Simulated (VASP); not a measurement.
# YSb (P4/nmm) in VASP: single point with PBE

Aim: the single point of YSb with PBE.

Program: VASP 6.6.1. These are calculated values, not measurements. Logs are shortened: lines on timing, memory, paths and dates and some standing lists are left out, and cuts for length are marked.

## (1) The cell of the first run

The structure is tetragonal, space group P4/nmm (No. 129). The conventional cell has a = 5.377 Å, b = 5.377 Å, c = 3.802 Å, α = 90.00°, β = 90.00°, γ = 90.00°. Within 4.2 Å of Y (site symmetry -4m2) lie 8 Sb at 3.17 to 3.42 Å and 6 Y at 3.80 Å. Within 4.2 Å of Sb (site symmetry 4mm) lie 8 Y at 3.17 to 3.42 Å and 6 Sb at 3.80 to 3.83 Å.

## (2) Single point, PBE (atoms displaced along a vibrational mode)

Contents of INCAR:

```
SYSTEM = YSb
  PREC = Accurate
  ENCUT = 520
  EDIFF = 1E-6
  ISMEAR = 1
  SIGMA = 0.2
  LREAL = .FALSE.
  LASPH = .TRUE.
  NELM = 60
  ALGO = Normal
  ISIF = 2
  LWAVE = .FALSE.
  LCHARG = .TRUE.
  GGA = PE
  LELF = .TRUE.
  LVHAR = .TRUE.
  NBANDS = 24
```

Contents of KPOINTS:

```
regular mesh
0
G
  12 8 8
  0 0 0
```

Contents of POSCAR:

```
YSb
1.0
   -3.8018318259      0.0000000000      0.0000000000
    0.0000000000     -3.8018318259     -3.8018318259
    0.0000000000     -3.8018318259      3.8018318259
Y Sb
2 2
Direct
    0.0000000000      0.5000000000      0.5000000000
    0.0000000000      1.0000000000      0.0000000000
    0.4421331584      0.0000000000      0.5000000000
    0.5578668416      0.5000000000      0.0000000000
```

Potentials or basis: VASP PAW PBE potentials, release 64 (Y_sv, Sb).

The run is started by

```console
cat potpaw_PBE.64/Y_sv/POTCAR potpaw_PBE.64/Sb/POTCAR > POTCAR
mpirun -np 1 vasp_std > vasp.out
```

OUTCAR:

```text
SYSTEM = YSb
   PREC = Accurate
   ENCUT = 520
   EDIFF = 1E-6
   ISMEAR = 1
   LREAL = .FALSE.
   LASPH = .TRUE.
   NELM = 60
   ISIF = 2
   GGA = PE

 ion  position               nearest neighbor table
   1  0.000  0.500  0.500-   3 3.17   4 3.17   4 3.17   3 3.17   4 3.42   4 3.42   3 3.42   3 3.42
                             2 3.80   2 3.80   2 3.80   2 3.80
   2  0.000  0.000  0.000-   3 3.17   4 3.17   3 3.17   4 3.17   4 3.42   4 3.42   3 3.42   3 3.42
                             1 3.80   1 3.80   1 3.80   1 3.80
   3  0.442  0.000  0.500-   1 3.17   2 3.17   2 3.17   1 3.17   1 3.42   2 3.42   2 3.42   1 3.42

   4  0.558  0.500  0.000-   1 3.17   2 3.17   1 3.17   2 3.17   1 3.42   2 3.42   1 3.42   2 3.42

  LATTYP: Found a simple tetragonal cell.
 ALAT       =     5.3766021300
 C/A-ratio  =     0.7071067812

  Lattice vectors:

 A1 = (   0.0000000000,  -3.8018318259,  -3.8018318259)
 A2 = (   0.0000000000,  -3.8018318259,   3.8018318259)
 A3 = (  -3.8018318259,   0.0000000000,   0.0000000000)

Analysis of symmetry for initial positions (statically):
=====================================================================
 Subroutine PRICEL returns:
 Original cell was already a primitive cell.

 Routine SETGRP: Setting up the symmetry group for a
 simple tetragonal supercell.

 Subroutine GETGRP returns: Found 16 space group operations
 (whereof  8 operations were pure point group operations)
 out of a pool of 16 trial point group operations.

The static configuration has the point symmetry D_2d.
 The point group associated with its full space group is D_4h.

Analysis of symmetry for dynamics (positions and initial velocities):
=====================================================================
 Subroutine PRICEL returns:
 Original cell was already a primitive cell.

 Routine SETGRP: Setting up the symmetry group for a
 simple tetragonal supercell.

 Subroutine GETGRP returns: Found 16 space group operations
 (whereof  8 operations were pure point group operations)
 out of a pool of 16 trial point group operations.

The dynamic configuration has the point symmetry D_2d.
 The point group associated with its full space group is D_4h.

 Subroutine INISYM returns: Found 16 space group operations
 (whereof  8 operations are pure point group operations),
 and found     1 'primitive' translations

----------------------------------------------------------------------------------------

                                     Primitive cell

  volume of cell :     109.9028

  direct lattice vectors                    reciprocal lattice vectors
    -3.801831826  0.000000000  0.000000000    -0.263031098  0.000000000  0.000000000
     0.000000000 -3.801831826 -3.801831826     0.000000000 -0.131515549 -0.131515549
     0.000000000 -3.801831826  3.801831826     0.000000000 -0.131515549  0.131515549

  length of vectors
     3.801831826  5.376602130  5.376602130     0.263031098  0.185991073  0.185991073

  position of ions in fractional coordinates (direct lattice)
     0.000000000  0.500000000  0.500000000
     0.000000000  0.000000000  0.000000000
     0.442133158  0.000000000  0.500000000
     0.557866842  0.500000000  0.000000000

  ion indices of the primitive-cell ions
   primitive index   ion index
                 1           1
                 2           2
                 3           3
                 4           4

----------------------------------------------------------------------------------------

 KPOINTS: regular mesh

Automatic generation of k-mesh.
 Grid dimensions read from file:
 generate k-points for:   12    8    8

 Generating k-lattice:

  Cartesian coordinates                     Fractional coordinates (reciprocal lattice)
    -0.021919258  0.000000000  0.000000000     0.083333333  0.000000000  0.000000000
     0.000000000 -0.016439444 -0.016439444     0.000000000  0.125000000  0.000000000
     0.000000000 -0.016439444  0.016439444     0.000000000  0.000000000  0.125000000

  Length of vectors
     0.021919258  0.023248884  0.023248884

  Shift w.r.t. Gamma in fractional coordinates (k-lattice)
     0.000000000  0.000000000  0.000000000

 Subroutine IBZKPT returns following result:
 ===========================================

 Found    105 irreducible k-points:

 Following reciprocal coordinates:
            Coordinates               Weight
  0.000000  0.000000  0.000000      1.000000
  0.083333  0.000000  0.000000      2.000000
  0.166667  0.000000  0.000000      2.000000
  0.250000  0.000000  0.000000      2.000000
  0.333333  0.000000  0.000000      2.000000
  0.416667  0.000000  0.000000      2.000000
[... 16 lines left out ...]
  0.083333  0.375000  0.000000      8.000000
  0.166667  0.375000  0.000000      8.000000
 [... further k-points ...]
   k-points           NKPTS =    105   k-points in BZ     NKDIM =    105   number of bands    NBANDS=     24
   number of dos      NEDOS =    301   number of ions     NIONS =      4
   total plane-waves  NPLWV =  44800
   dimension x,y,z NGX =    28 NGY =   40 NGZ =   40
   dimension x,y,z NGXF=    56 NGYF=   80 NGZF=   80
   ions per type =               2   2
   NGX,Y,Z   is equivalent  to a cutoff of  12.24, 12.37, 12.37 a.u.
   NGXF,Y,Z  is equivalent  to a cutoff of  24.49, 24.74, 24.74 a.u.
 SYSTEM =  YSb
   PREC   = accura    normal or accurate (medium, high low for compatibility)
   ISTART =      0    job   : 0-new  1-cont  2-samecut
   ICHARG =      2    charge: 1-file 2-atom 10-const
   ISPIN  =      1    spin polarized calculation?
   LNONCOLLINEAR =      F non collinear calculations
   LSORBIT =      F    spin-orbit coupling
   LASPH  =      T    aspherical Exc in radial PAW
   ENCUT  =  520.0 eV  38.22 Ry    6.18 a.u.   7.07 10.00 10.00*2*pi/ulx,y,z
   NELM   =     60;   NELMIN=  2; NELMDL= -5     # of ELM steps
   EDIFF  = 0.1E-05   stopping-criterion for ELM
   LREAL  =      F    real-space projection
   EDIFFG = 0.1E-04   stopping-criterion for IOM
   NSW    =      0    number of steps for IOM
   IBRION =     -1    ionic relax: 0-MD 1-quasi-New 2-CG
   NFREE  =      0    steps in history (QN), initial steepest desc. (CG)
   ISIF   =      2    stress and relaxation
   ISYM   =      2    0-nonsym 1-usesym 2-fastsym
   POTIM  = 0.5000    time-step for ionic-motion
   TEBEG  =    0.0;   TEEND  =   0.0 temperature during run
   PSTRESS=    0.0 pullay stress
   NELECT =      32.0000    total number of electrons
   NUPDOWN=      -1.0000    fix difference up-down
   EMIN   =  10.00;   EMAX   =-10.00  energy-range for DOS
   EFERMI =   0.00;   METHOD = LEGACY
   ISMEAR =     1;   SIGMA  =   0.20  broadening in eV -4-tet -1-fermi 0-gaus
   EFERMI_NEDOS =   21; number of points for ismear=-14 and -15
   IALGO  =     38    algorithm
   IMIX   =      4    mixing-type and parameters
     AMIX     =   0.40;   BMIX     =  1.00
     AMIX_MAG =   1.60;   BMIX_MAG =  1.00
  volume/ion in A,a.u.               =      27.48       185.42
  Fermi-wavevector in a.u.,A,eV,Ry     =   1.085064  2.050473 16.019001  1.177363
  Thomas-Fermi vector in A             =   2.221169
   LORBIT       =      0    0 simple, 1 ext, 2 COOP (PROOUT), +10 PAW based schemes
   GGA     = PE    functional components
   LHFCALC =     F    Hartree Fock is set to
   AEXX    =    0.0000 exact exchange contribution
   IVDW    =     0    specifies the selected vdW correction
   LEPSILON=     F    determine dielectric tensor
   LRPA    =     F    only Hartree local field effects (RPA)
 non-spin polarized calculation
 Methfessel and Paxton  Order N= 1 SIGMA  =   0.20
  energy-cutoff  :      520.00
  volume of cell :      109.90
 maximum number of plane-waves:      2996
   NGX = 15   NGY = 19   NGZ = 19

 number of electron      31.9999997 magnetization

 Free energy of the ion-electron system (eV)
  ---------------------------------------------------
  ext. energy  EPLUGINS =         0.00000000
  ---------------------------------------------------
  free energy    TOTEN  =       -24.50372487 eV

  energy without entropy =      -24.51025448  energy(sigma->0) =      -24.50590141

 E-fermi :   6.2158     XC(G=0): -10.0851

 val. band max:        6.2142092647   @ k =   0.4167   0.0000   0.0000
 cond. band min:       6.2213921489   @ k =   0.0000   0.1250   0.1250
 fundamental gap:      0.0071828842
 Fermi energy:         6.2158228704

 k-point     1 :       0.0000    0.0000    0.0000
  band No.  band energies     occupation
      1     -36.9578      2.00000
      2     -36.9365      2.00000
      3     -17.0252      2.00000
      4     -17.0252      2.00000
      5     -16.8837      2.00000
      6     -16.8646      2.00000
[... 16 lines left out ...]
     23       9.2502     -0.00000
     24       9.2743     -0.00000

 k-point     2 :       0.0833    0.0000    0.0000
  band No.  band energies     occupation
      1     -36.9571      2.00000
      2     -36.9359      2.00000
      3     -17.0233      2.00000
      4     -17.0233      2.00000
      5     -16.8970      2.00000
      6     -16.8633      2.00000
[... 16 lines left out ...]
     23       9.4204     -0.00000
     24       9.4204     -0.00000

 k-point     3 :       0.1667    0.0000    0.0000
  band No.  band energies     occupation
      1     -36.9552      2.00000
      2     -36.9340      2.00000
      3     -17.0180      2.00000
      4     -17.0180      2.00000
      5     -16.9330      2.00000
      6     -16.8901      2.00000
[... 16 lines left out ...]
     23       9.8014     -0.00000
     24       9.8014     -0.00000
[... 514 lines left out ...]
 k-point    23 :       0.0833    0.3750    0.0000
  band No.  band energies     occupation
      1     -36.9505      2.00000
      2     -36.9424      2.00000
      3     -16.9825      2.00000
      4     -16.9742      2.00000
      5     -16.9216      2.00000
      6     -16.9130      2.00000
[... 16 lines left out ...]
     23       9.2432     -0.00000
     24       9.7548     -0.00000

 k-point    24 :       0.1667    0.3750    0.0000
  band No.  band energies     occupation
      1     -36.9486      2.00000
      2     -36.9405      2.00000
      3     -16.9778      2.00000
      4     -16.9695      2.00000
      5     -16.9229      2.00000
      6     -16.9130      2.00000
[... 16 lines left out ...]
     23       9.8791     -0.00000
     24      10.1400     -0.00000

 [... further k-points ...]
[... 5 lines left out ...]
  --------------------------------------------------------------------------------------
  -------------------------------------------------------------------------------------
  Total        0.1836893      0.8839484      0.8839484      0.0000000      0.0000000     -0.0000000
  in kB        2.6778473     12.8863171     12.8863171      0.0000000      0.0000000     -0.0000000
  external PRESSURE =       9.4834938 kB  Pullay stress =       0.0000000 kB

 VOLUME and BASIS-vectors are now :
 -----------------------------------------------------------------------------
  energy-cutoff  :      520.00
  volume of cell :      109.90
      direct lattice vectors                 reciprocal lattice vectors
    -3.801831826  0.000000000  0.000000000    -0.263031098  0.000000000  0.000000000
     0.000000000 -3.801831826 -3.801831826     0.000000000 -0.131515549 -0.131515549
     0.000000000 -3.801831826  3.801831826     0.000000000 -0.131515549  0.131515549

 POSITION                                       TOTAL-FORCE (eV/Angst)
 -----------------------------------------------------------------------------------
      0.00000     -3.80183      0.00000         0.000000      0.000000      0.000000
      0.00000      0.00000      0.00000         0.000000      0.000000      0.000000
     -1.68092     -1.90092      1.90092         0.065419     -0.000000     -0.000000
     -2.12092     -1.90092     -1.90092        -0.065419      0.000000      0.000000
 -----------------------------------------------------------------------------------
    total drift:                                0.000000     -0.000000      0.000000

  FREE ENERGIE OF THE ION-ELECTRON SYSTEM (eV)
  ---------------------------------------------------
  free  energy   TOTEN  =       -24.5037248750 eV

  energy  without entropy=      -24.5102544755  energy(sigma->0) =      -24.50590141
```

Wall time 4.3 min (1 thread of Intel Xeon Platinum 8259CL at 2.50GHz (Skylake/Cascade Lake), shared host); peak memory 0.4 GiB.

Results:

| Quantity | Value |
| --- | --- |
| Free energy | -24.5037 eV |
| Pressure | 0.9 GPa |
| Largest force | 0.065 eV/Å |
| Band gap on the k mesh | zero (bands 16 and 17 overlap by 0.49 eV) |

Forces on the atoms (eV/Å):
```
Y    0.000  0.000  0.000
Y    0.000  0.000  0.000
Sb   0.065  0.000  0.000
Sb  -0.065  0.000  0.000
```

Caveat: the cell differs from its parent crystal (atoms displaced along a vibrational mode); semilocal functionals underestimate gaps, and a narrow one can read as zero; spin-orbit coupling is left out, which moves the levels of the heavy elements.
